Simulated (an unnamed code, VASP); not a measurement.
# SnTeS in two plane-wave programs, part 2 of 2

Aim: how closely do two programs agree when they are given the same cell, functional and k mesh? The cell is taken from a series of runs on this material, whose earlier steps may have relaxed, scaled, displaced or heated it; both programs get it as it stands.

VASP 6.6.1 and the unnamed code.

So far: The structure; VASP: zone-centre phonons, PBE, pair 1.

## 3. The unnamed code: zone-centre phonons, PBE, pair 1

Level of this step: the unnamed code beside VASP: Kohn-Sham DFT, plane waves, PBE (unnamed code).

The unnamed code runs on its PAW soft_1 files.

The same cell, functional, mesh and smearing now go to the unnamed code, which takes its cutoff from its data sets.

input.yaml

```yaml
crystal:
  lattice:
    - [3.8950912418, 0.0, 0.0]
    - [-1.9475456209, 3.2720505264, 0.0]
    - [0.0, 0.0, 30.0]
  atoms:
    - { symbol: Sn, position: [0.0013780253, 0.0027560505, 0.3377614883] }
    - { symbol: S, position: [0.3355942167, 0.6711884334, 0.3855839574] }
    - { symbol: Te, position: [0.663027758, 0.3260555161, 0.2733212209] }
  periodic: [true, true, false]
kpoints:
  mp_grid: { grid: [12, 12, 1] }
hamiltonian:
  xc: pbe
  pseudopotentials: { kind: paw, paw: { folder: soft_1 } }
scf:
  occupations: { method: methfessel_paxton, width: 0.2 }
output:
  eigenvalues: true
phonons:
  method: dfpt
```

On the command line:

```sh
> dft run input.yaml --threads 8 --pin off --max-ram 16384MiB --backend cpu --events-out ev --progress --plain --runs-dir out
```

Numbers of over 12 decimals in the logs are rounded to 6 here.

The program printed:

```text
zone centre: on kpoints.mp_grid the ground state, and the responses unless they are solved on pairs of k-points, stand on 43 of the mesh's 144 k-points, reduced under 2 symmetry operations, with k and −k counted as one. Each operation leaves every solved displacement unchanged or reverses it
Engine: dft, aarch64-unknown-linux-gnu
Pseudopotentials: kind: paw
Pseudopotential: Sn, paw, valence charge 14, recommended cutoff 420 eV (normal), soft_1/Sn.paw
Pseudopotential: S, paw, valence charge 6, recommended cutoff 420 eV (normal), soft_1/S.paw
Pseudopotential: Te, paw, valence charge 16, recommended cutoff 420 eV (normal), soft_1/Te.paw
Functional definition: PBE
  parameter kappa = 0.804
  parameter beta = 0.066725
  exchange = pbe_x(kappa = kappa, mu = beta*pi^2/3)
  correlation = pbe_c(beta = beta)
Crystal: 3 atoms, lattice volume = 382.348 Å³
Basis set: ecut = 420 eV, 7501 PW (Γ), exchange–correlation on 54×54×432 points (8 copies of the dense FFT grid, shifted against one another)
Bands: 22, of which v1, the nominal top of the filled ones, is band 18 counted from 1 (17 counted from 0)
Symmetry: 2 space group operations
k-points: 43 of 144 (time reversal used)
Non-local potential: Sn, projectors of the file, l = 0: 2, l = 1: 2, l = 2: 2, l = 3: 1
Non-local potential: S, projectors of the file, l = 0: 2, l = 1: 2, l = 2: 1
Non-local potential: Te, projectors of the file, l = 0: 2, l = 1: 2, l = 2: 2, l = 3: 1
PAW form: soft (Blöchl's): semilocal exchange-correlation on the pseudo side does not see the compensation charge
PAW one-centre angular grid: Sn, 590 points (default); XC on 64 Gauss nodes
PAW one-centre angular grid: S, 110 points (default); XC on 64 Gauss nodes
PAW one-centre angular grid: Te, 590 points (default); XC on 64 Gauss nodes
Initial density: superposition of atomic densities (neutral atoms: chi_scale 0, normalization atom)
Initial wavefunctions: pseudopotential atomic-orbital guess
Functional: x = pbe(κ = 0.804, μ = 0.219515), c = pbe(β = 0.066725)
SCF iter   1: F=—  HF=-13907.148804 eV  |F-HF|=—  |Δ(HF+E_count)|=         —  Δρ=1.37e-2  dr2=1.58e0  ethr=3.10e-3  ⟨swp⟩=14.7  Hψ=7821  notcnv=0
preconditioner: auto → LDOS  [metal: Δε(μ)=0.084 eV  Ē_g=8.877 eV  σ=0.200 eV  W_gap=0.35  n_scr=16 (ndim 8)  ℏωp=7.6 eV  f_vac=0.751  D(μ)=1.22/eV (n_scr^D=6)  β→1.0]
SCF iter   2: F=—  HF=-13906.936821 eV  |F-HF|=—  |Δ(HF+E_count)|=   2.12e-1  S|Δr|=    0.00e0  Δρ=8.12e-3  dr2=7.95e-1  ethr=3.10e-3  ⟨swp⟩=5.0  Hψ=2576  notcnv=0
SCF iter   3: F=—  HF=-13906.827724 eV  |F-HF|=—  |Δ(HF+E_count)|=   1.09e-1  S|Δr|=    0.00e0  Δρ=1.36e-3  dr2=1.95e-2  ethr=2.21e-3  ⟨swp⟩=2.7  Hψ=1567  notcnv=0
SCF iter   4: F=—  HF=-13906.827530 eV  |F-HF|=—  |Δ(HF+E_count)|=   1.94e-4  S|Δr|=    0.00e0  Δρ=5.03e-4  dr2=2.60e-3  ethr=5.43e-5  ⟨swp⟩=3.1  Hψ=1956  notcnv=0
SCF iter   5: F=—  HF=-13906.827119 eV  |F-HF|=—  |Δ(HF+E_count)|=   4.12e-4  S|Δr|=    0.00e0  Δρ=1.14e-4  dr2=6.31e-5  ethr=7.23e-6  ⟨swp⟩=2.7  Hψ=1676  notcnv=0
SCF iter   6: F=—  HF=-13906.827151 eV  |F-HF|=—  |Δ(HF+E_count)|=   3.24e-5  S|Δr|=    0.00e0  Δρ=3.34e-5  dr2=1.17e-5  ethr=1.75e-7  ⟨swp⟩=3.8  Hψ=2209  notcnv=0
SCF iter   7: F=—  HF=-13906.827156 eV  |F-HF|=—  |Δ(HF+E_count)|=   5.23e-6  S|Δr|=    0.00e0  Δρ=8.78e-6  dr2=6.11e-7  ethr=3.25e-8  ⟨swp⟩=2.7  Hψ=1420  notcnv=0
SCF iter   8: F=—  HF=-13906.827206 eV  |F-HF|=—  |Δ(HF+E_count)|=   4.95e-5  S|Δr|=    0.00e0  Δρ=3.30e-6  dr2=4.27e-8  ethr=1.70e-9  ⟨swp⟩=3.6  Hψ=2057  notcnv=0
SCF iter   9: F=—  HF=-13906.827206 eV  |F-HF|=—  |Δ(HF+E_count)|=   1.12e-7  S|Δr|=    0.00e0  Δρ=8.83e-7  dr2=3.40e-9  ethr=1.19e-10  ⟨swp⟩=3.0  Hψ=1892  notcnv=0
SCF iter  10: F=—  HF=-13906.827206 eV  |F-HF|=—  |Δ(HF+E_count)|=   1.25e-8  S|Δr|=    0.00e0  Δρ=1.73e-7  dr2=8.55e-11  ethr=9.45e-12  ⟨swp⟩=3.1  Hψ=1903  notcnv=0
SCF iter  11: F=-13906.827206 eV  HF=-13906.827206 eV  |F-HF|=3.78e-10  |Δ(HF+E_count)|=   3.21e-9  S|Δr|=    0.00e0  Δρ=4.12e-8  dr2=7.65e-12  ethr=1.00e-12  ⟨swp⟩=16.0  Hψ=8227  notcnv=0
SCF 1 converged in 11 iterations: F = -13906.827206 eV  dr2 = 7.65e-12
  greatest PAW one-centre occupation: 0.998 electrons in one spin orbital (limit 2), on the Te atom at site 2 (counted from 0), in its partial waves of l = 2
DFPT response loops at Γ: preconditioner auto → none (partly filled bands, converged f_vac=0.756); β = 0.50; Broyden in place of MSR1
SCF converged after 11 iterations
Stability not checked: this state was not tested for a lower state beside it, because cold or Methfessel-Paxton smearing, or corrected tetrahedra, fill the levels in a way that the test cannot read (fill_not_monotonic; see scf.lower_state_search)
Free energy (F): -13906.827206 eV
Harris-Foulkes:  -13906.827206 eV  (|F-HF|=3.78e-10)
Internal energy: -13906.827590 eV  (E = F + TS)
E sigma→0 (E₀):  -13906.827302 eV
Entropy (-TS):   0.000384 eV (0.128 meV/atom)
Fermi energy:    -5.082517 eV
--- Per-component energies (eV) ---
  E_band       = -854.593883
  E_kinetic    = 444.279843
  E_local      = -57268.396778  (includes V_loc(G=0)·N_el)
  E_nonlocal   = 245.361482
  E_hartree    = 28358.910498
  E_xc         = -335.627093
  E_vxc        = -262.797513  (∫ρ·V_xc dr)
  E_paw        = -9650.434231  (= ΣΔE_a)
  E_vpaw       = -730.862308  (= ΣTr[D̂ρ^β])
  E_aug_tail   = 0.000389  (compensation charges beyond the density's cutoff)
  E_ewald      = 24299.078300
  E_smearing   = 0.000384  (= −TS)
  E_closure    = 0.000000  (closes the sum)
  Σ components = -13906.827206   (vs F -13906.827206, Δ=0.00e0)
--- Band table (eV; the first three rows and the last of 43) ---
  k-point 0: bands = [... 14 lower, -7.0507, -6.9218, -4.8775, -4.6976, -4.5193, -2.0939 (-2.0939°), -1.4671, -1.2416]
  k-point 1: bands = [... 14 lower, -7.2118, -7.1611, -5.3305, -4.9806, -4.2085, -1.9282 (-1.9282°), -1.3095, -1.2985]
  k-point 2: bands = [... 14 lower, -7.4383, -7.1337, -6.4306, -5.2283, -3.9596, -2.1454, -0.9729, -0.8518]
  k-point 42: bands = [... 14 lower, -9.1385, -8.2996, -7.1963, -6.4312, -4.2932, -1.5597, -0.7797, -0.1735]
  ° read free of the cell's end (the report's vacuum.weakly_bound_levels)
--- Phonons (Γ-DFPT): 9 representative perturbations + reference, on 43 of 144 k-points (Σ response iterations 38) ---
  k mesh reduced under 2 symmetry operations, with k and −k counted as one. Each operation leaves every solved displacement unchanged or reverses it
  ASR residual: 6.170e-5 → 0.000e0 eV/Å²; symmetrization residual: 1.421e-5 eV/Å²
  ASR residual per site (eV/Å²): 6.17e-5 5.40e-5 3.42e-5
  Γ frequencies (cm⁻¹): 0.00 0.00 0.00 81.13 83.07 136.49 163.01 174.77 293.19
  non-analytic LO–TO correction: not included (Born effective charges unavailable; polar crystals: no LO–TO splitting at Γ)
```

The job ended after 1.8 min (8 threads of Arm Neoverse N1, shared host; peak memory 1.8 GiB).

## 4. Differences

Known differences besides the potentials themselves: the unnamed code cuts the interaction across the vacuum, VASP repeats the sheet without a dipole correction; the data sets hold 36 valence electrons in the unnamed code (on its PAW soft_1 files) and 26 in VASP; the cutoff is 420 eV in the unnamed code and 500 eV in VASP. Total energies have different zeros and are not compared.

The two programs side by side:

```csv
quantity,unnamed code,VASP,difference
optical mode 1 (cm⁻¹),81.1,81.3,-0.15 %
optical mode 2 (cm⁻¹),83.1,83.5,-0.56 %
optical mode 3 (cm⁻¹),136.5,136.7,-0.18 %
optical mode 4 (cm⁻¹),163.0,161.6,+0.85 %
optical mode 5 (cm⁻¹),174.8,173.2,+0.93 %
optical mode 6 (cm⁻¹),293.2,293.3,-0.05 %
```

Modes are paired by rising frequency, not by their patterns, so a pair may set unlike modes beside each other; they are those without the splitting of longitudinal modes. Where the cell holds vacuum, a pressure given here is an average over it and none of the material.

## 5. VASP: zone-centre phonons, PBE, pair 2

Second derivatives magnify differences that forces hide, and they need a tight electronic threshold.

INCAR

```
SYSTEM = SnTeS
PREC = Accurate
ENCUT = 500
EDIFF = 1E-08
NELM = 120
ISMEAR = 1
SIGMA = 0.2
LREAL = .FALSE.
ALGO = Normal
GGA = PE
NBANDS = 19
LORBIT = 11
LWAVE = .FALSE.
LCHARG = .FALSE.
ISIF = 2
IBRION = 8
LASPH = .TRUE.
GGA_COMPAT = .FALSE.
NELMDL = -8
KPAR = 2
```

POSCAR

```
SnTeS
1.0
    3.8561403294      0.0000000000      0.0000000000
   -1.9280701647      3.3395154858      0.0000000000
    0.0000000000      0.0000000000     30.0000000000
Sn S Te
1 1 1
Direct
    0.0000000000      0.0000000000      0.3376637563
    0.3333333333      0.6666666667      0.3853495434
    0.6666666667      0.3333333333      0.2736533669
```

KPOINTS

```
Automatic mesh
0
Gamma
12 12 1
0 0 0
```

The projector-augmented-wave data sets are Sn_d, S and Te (PBE family, release 64).

On the command line:

```sh
> mpirun -np 2 vasp_std
```

The program printed:

```text
[... set-up lines as in an earlier step ...]
 entering main loop
       N       E                     dE             d eps       ncg     rms          rms(c)
DAV:   1     0.167354284457E+03    0.16735E+03   -0.10175E+04   874   0.986E+02
DAV:   2     0.865015446160E+01   -0.15870E+03   -0.15424E+03   920   0.212E+02
DAV:   3    -0.112306998801E+02   -0.19881E+02   -0.19764E+02   946   0.840E+01
DAV:   4    -0.118395138223E+02   -0.60881E+00   -0.60724E+00  1036   0.174E+01
[...]
DAV:  35    -0.115295371151E+02   -0.12232E-07    0.32905E-10   658   0.718E-05    0.185E-04
DAV:  36    -0.115295371272E+02   -0.12121E-07    0.33754E-10   711   0.367E-05    0.183E-04
DAV:  37    -0.115295371331E+02   -0.59667E-08    0.31316E-10   660   0.461E-05
   1 F= -.11529537E+02 E0= -.11529176E+02  d E =-.108353E-02
 Linear response reoptimize wavefunctions to high precision
DAV:   1    -0.115295371349E+02   -0.17321E-08    0.35403E-10   732   0.287E-05
DAV:   2    -0.115295371348E+02    0.54570E-10    0.40300E-10   554   0.111E-05
 Linear response DOF=           6
 Linear response progress:
[...]
RMM:   9    -0.421226743608E-01   -0.11936E-07    0.21334E-07  6409   0.104E-04    0.184E-05
RMM:  10    -0.421226451708E-01    0.29190E-07    0.19227E-08  5878   0.318E-05    0.831E-06
RMM:  11    -0.421226419678E-01    0.32030E-08    0.65686E-09  5948   0.160E-05    0.196E-06
 first order change of Fermi-energy  -0.32352E-04
 force on displaced ion       3 direction 1 :  -1.748  -0.000   0.000
 Linear response progress:
  Degree of freedom:   6/  6
       N       E                     dE             d eps       ncg     rms          rms(c)
RMM:   1    -0.779919173566E-01   -0.77992E-01    0.41933E-02  1632   0.102E+00
RMM:   2    -0.774952949933E-01    0.49662E-03   -0.18906E-03  1368   0.218E-01    0.927E-02
RMM:   3    -0.774243058640E-01    0.70989E-04   -0.16257E-04  1345   0.731E-02    0.635E-02
RMM:   4    -0.775502798418E-01   -0.12597E-03   -0.54420E-05  1323   0.403E-02    0.297E-02
[...]
RMM:  14    -0.775221272141E-01   -0.40989E-07    0.26483E-08  1540   0.473E-05    0.140E-05
RMM:  15    -0.775221727767E-01   -0.45563E-07   -0.40823E-09  1445   0.402E-05    0.984E-06
RMM:  16    -0.775221717125E-01    0.10643E-08    0.17146E-08  1437   0.327E-05    0.911E-06
 first order change of Fermi-energy  -0.59013E+00
 force on displaced ion       3 direction 3 :   0.000   0.000  -4.688
 Linear response finished
```

OUTCAR, selected parts (step 5):

```text
  Total        0.4794827      0.4794827      0.0010086      0.0000000      0.0000000      0.0000000
  in kB        1.9885020      1.9885020      0.0041829      0.0000000      0.0000000      0.0000000
  external PRESSURE =       1.3270623 kB  Pullay stress =       0.0000000 kB

 POSITION                                       TOTAL-FORCE (eV/Angst)
 -----------------------------------------------------------------------------------
      0.00000      0.00000     10.12991        -0.000000      0.000000     -0.001342
     -0.00000      2.22634     11.56049         0.000000     -0.000000      0.006757
      1.92807      1.11317      8.20960        -0.000000      0.000000     -0.005416
 -----------------------------------------------------------------------------------
    total drift:                                0.000000     -0.000000     -0.001170

[... 2 further parts left out ...]
```

## 6. The unnamed code: zone-centre phonons, PBE, pair 2

The same cell, functional, mesh and smearing now go to the unnamed code, which takes its cutoff from its data sets.

The cell is taken from a series of runs on this material, whose earlier steps may have relaxed, scaled, displaced or heated it; both programs get it as it stands.

input.yaml, the sections that differ from step 3:

```yaml
crystal:
  lattice:
    - [3.8561403294, 0.0, 0.0]
    - [-1.9280701647, 3.3395154858, 0.0]
    - [0.0, 0.0, 30.0]
  atoms:
    - { symbol: Sn, position: [0.0, 0.0, 0.3376637563] }
    - { symbol: S, position: [0.3333333333, 0.6666666667, 0.3853495434] }
    - { symbol: Te, position: [0.6666666667, 0.3333333333, 0.2736533669] }
  periodic: [true, true, false]
# kpoints, hamiltonian, scf, output, phonons: as in step 3
```

On the command line:

```sh
> dft run input.yaml --threads 8 --pin off --max-ram 16384MiB --backend cpu --events-out ev --progress --plain --runs-dir out
```

The program printed:

```text
[...]
Crystal: 3 atoms, lattice volume = 386.329 Å³
Basis set: ecut = 420 eV, 7601 PW (Γ), exchange–correlation on 54×54×432 points (8 copies of the dense FFT grid, shifted against one another)
Bands: 22, of which v1, the nominal top of the filled ones, is band 18 counted from 1 (17 counted from 0)
Symmetry: 6 space group operations
k-points: 43 of 144 (irreducible under 2 space group operations, time reversal used)
[...]
k-point 2: bands = [... 14 lower, -7.3765, -7.1234, -6.5261, -5.1530, -3.9876, -2.1346, -0.9514, -0.9309]
  k-point 42: bands = [... 14 lower, -9.1609, -8.2542, -7.1809, -6.4425, -4.3623, -1.5425, -0.8469, -0.3125]
  ° read free of the cell's end (the report's vacuum.weakly_bound_levels)
[...]
ASR residual: 7.338e-5 → 0.000e0 eV/Å²; symmetrization residual: 2.342e-5 eV/Å²
  ASR residual per site (eV/Å²): 7.34e-5 1.62e-5 1.22e-5
  Γ frequencies (cm⁻¹): 0.00 0.00 0.00 82.70 82.70 135.41 165.99 165.99 290.22
[...]
[key lines of the parts left out:]
SCF converged after 11 iterations
Free energy (F): -13906.836982 eV
Fermi energy:    -5.127063 eV
```

Elapsed: 83 s, on 8 threads of Arm Neoverse N1, shared host; peak memory 1.8 GiB.

## 7. Comparison

What differs besides the data sets and the points named for the pairs above, as far as they apply: the data sets hold 36 valence electrons in the unnamed code (on its PAW soft_1 files) and 26 in VASP. Total energies have different zeros and are not compared.

The two programs side by side:

```
                  quantity  unnamed  VASP  difference
optical mode 1 to 2 (cm⁻¹)    82.7   83.1     -0.52 %
     optical mode 3 (cm⁻¹)   135.4  135.7     -0.24 %
optical mode 4 to 5 (cm⁻¹)   166.0  164.7     +0.79 %
     optical mode 6 (cm⁻¹)   290.2  290.5     -0.08 %
```

Modes are paired by rising frequency, not by their patterns, so a pair may set unlike modes beside each other; they are those without the splitting of longitudinal modes. Where the cell holds vacuum, a pressure given here is an average over it and none of the material.

## 8. Outcome

```yaml
r_m_s_difference_of_the_optical_zone_centre_modes_each_program_s_sorted_by_frequency_zone_centre_phonons_pbe_pair_1: 0.90 cm⁻¹
difference_in_optical_mode_5_zone_centre_phonons_pbe_pair_1: +0.9 %
r_m_s_difference_of_the_optical_zone_centre_modes_each_program_s_sorted_by_frequency_zone_centre_phonons_pbe_pair_2: 0.81 cm⁻¹
difference_in_optical_mode_4_to_5_zone_centre_phonons_pbe_pair_2: +0.8 %
```

What this shows: The r.m.s. difference of the optical zone-centre modes, each program's sorted by frequency is 0.90 cm⁻¹ (zone-centre phonons, PBE, pair 1). The data sets hold unlike numbers of valence electrons (36 in the unnamed code and 26 in VASP), so part of the differences may come from the potentials. Among the rows given in per cent, the largest difference of the zone-centre phonons, PBE, pair 1 pair is in optical mode 5, +0.9 %. Among the rows given in per cent, the largest difference of the zone-centre phonons, PBE, pair 2 pair is in optical mode 4 to 5, +0.8 %. Such differences can come from data sets, numerical settings and the points named under the comparisons, not from the functional's error against experiment.

[Lines on the potential files, build, host, timing and source positions are cut from VASP's logs without a mark.]

[Logs are printed without paths, hosts, clocks, repeated set-up lines and the standing remarks that a program may print on its own settings, such as how far it seeks lower states.]

[Hosts, paths, dates, database ids (printed as entryN), source tags and the programs' standing remarks are cut or masked in the printed files.]

[VASP runs that did not converge can be left out without a line of their own.]
